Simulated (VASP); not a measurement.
Method: revPBE GGA, VASP's PBE PAW potentials (set 64) (plane waves; VASP).

The input files of a VASP run:

### INCAR
```
NSW = 60   # most ionic steps
LMAXMIX = 4   # l cut-off of mixed one-centre charges
LASPH = .TRUE.   # aspherical one-centre terms
SYSTEM = Mg2Ge
ISIF = 3   # ions, shape and volume
ISMEAR = 0   # Gaussian
ALGO = Normal
ENCUT = 520   # plane-wave cut-off (eV)
PREC = Accurate
SIGMA = 0.05   # width (eV)
NELM = 100   # most electronic steps
IBRION = 2   # conjugate gradients
LWAVE = .FALSE.
EDIFFG = -0.02   # ionic stop
EDIFF = 1E-6
LREAL = .FALSE.   # projection in real space or not
LCHARG = .FALSE.
GGA = RE
```

**POSCAR**
```
Mg2Ge
1
   -0.0000000000     3.2241831957     3.2241831957
    3.2241831957    -0.0000000000     3.2241831957
    3.2241831957     3.2241831957     0.0000000000
Mg Ge
2 1
Direct
  0.2500000000   0.2500000000   0.2500000000
  0.7500000000   0.7500000000   0.7500000000
  1.0000000000   0.0000000000   1.0000000000
```

KPOINTS:
```
Automatic mesh
0
Gamma
6 6 6
0 0 0
```

POTCAR, in this order: Mg Ge_d (PBE.64 set). Program: vasp_std.

What VASP printed:

**OSZICAR**
```
       N       E                     dE             d eps       ncg     rms          rms(c)
DAV:   1     0.806070906613E+02    0.80607E+02   -0.89080E+03   421   0.225E+03
DAV:   2     0.175141416138E+01   -0.78856E+02   -0.76587E+02   421   0.413E+02
DAV:   3    -0.791738924790E+01   -0.96688E+01   -0.95281E+01   526   0.101E+02
DAV:   4    -0.818774485624E+01   -0.27036E+00   -0.27028E+00   476   0.178E+01
DAV:   5    -0.819408967617E+01   -0.63448E-02   -0.63444E-02   558   0.287E+00    0.329E+00
DAV:   6    -0.780438228003E+01    0.38971E+00   -0.56832E-01   516   0.425E+00    0.175E+00
DAV:   7    -0.772925133369E+01    0.75131E-01   -0.29484E-01   506   0.386E+00    0.560E-01
DAV:   8    -0.773212668175E+01   -0.28753E-02   -0.19245E-02   511   0.239E+00    0.131E-01
DAV:   9    -0.773218651767E+01   -0.59836E-04   -0.15082E-03   496   0.729E-01    0.284E-02
DAV:  10    -0.773223501707E+01   -0.48499E-04   -0.10055E-04   461   0.876E-02    0.126E-02
DAV:  11    -0.773225029317E+01   -0.15276E-04   -0.31139E-05   476   0.561E-02    0.378E-03
DAV:  12    -0.773225062222E+01   -0.32905E-06   -0.25950E-06   477   0.192E-02
   1 F= -.77322506E+01 E0= -.77322366E+01  d E =-.773225E+01
       N       E                     dE             d eps       ncg     rms          rms(c)
DAV:   1    -0.773619443794E+01   -0.39441E-02   -0.51367E-02   516   0.427E+00    0.341E-01
DAV:   2    -0.773338728071E+01    0.28072E-02   -0.47790E-03   501   0.122E+00    0.173E-01
DAV:   3    -0.773262545044E+01    0.76183E-03   -0.10357E-03   506   0.496E-01    0.533E-02
DAV:   4    -0.773253810578E+01    0.87345E-04   -0.77032E-05   501   0.147E-01    0.197E-02
DAV:   5    -0.773253468974E+01    0.34160E-05   -0.22329E-06   421   0.152E-02    0.709E-03
DAV:   6    -0.773253439610E+01    0.29363E-06   -0.35929E-07   228   0.117E-02
   2 F= -.77325344E+01 E0= -.77325224E+01  d E =-.283774E-03
```

**OUTCAR**
```
------------------------ aborting loop because EDIFF is reached ----------------------------------------
  FORCE on cell =-STRESS in cart. coord.  units (eV):
  Direction    XX          YY          ZZ          XY          YZ          ZX
  --------------------------------------------------------------------------------------
  Total        0.0189142      0.0189142      0.0189142      0.0000000      0.0000000     -0.0000000
  in kB        0.4499328      0.4499328      0.4499328      0.0000000      0.0000000     -0.0000000
  external PRESSURE =       0.4499328 kB  Pullay stress =       0.0000000 kB
  volume of cell :       67.35
      direct lattice vectors                 reciprocal lattice vectors
     0.000000000  3.229287307  3.229287307    -0.154832925  0.154832925  0.154832925
     3.229287307  0.000000000  3.229287307     0.154832925 -0.154832925  0.154832925
     3.229287307  3.229287307 -0.000000000     0.154832925  0.154832925 -0.154832925
  FREE ENERGIE OF THE ION-ELECTRON SYSTEM (eV)
  ---------------------------------------------------
  free  energy   TOTEN  =        -7.7325343961 eV

  energy  without entropy=       -7.7325105016  energy(sigma->0) =       -7.73252245

 reached required accuracy - stopping structural energy minimisation
```
(Selected blocks of OUTCAR.)

CONTCAR:
```
Mg2Ge
   1.00000000000000
     0.0000000000000000    3.2292873067488062    3.2292873067488062
     3.2292873067488062    0.0000000000000000    3.2292873067488062
     3.2292873067488062    3.2292873067488062   -0.0000000000000000
  Mg              Ge
     2     1
Direct
     0.2500000000000000    0.2500000000000000    0.2500000000000000
     0.7500000000000000    0.7500000000000000    0.7500000000000000
     1.0000000000000000    0.0000000000000000    0.0000000000000000
```

The compound is Mg2Ge in the antifluorite structure. This run relaxes it. Symmetry was kept, so distortions that lower it aren't found. The start is the result of an earlier pass.
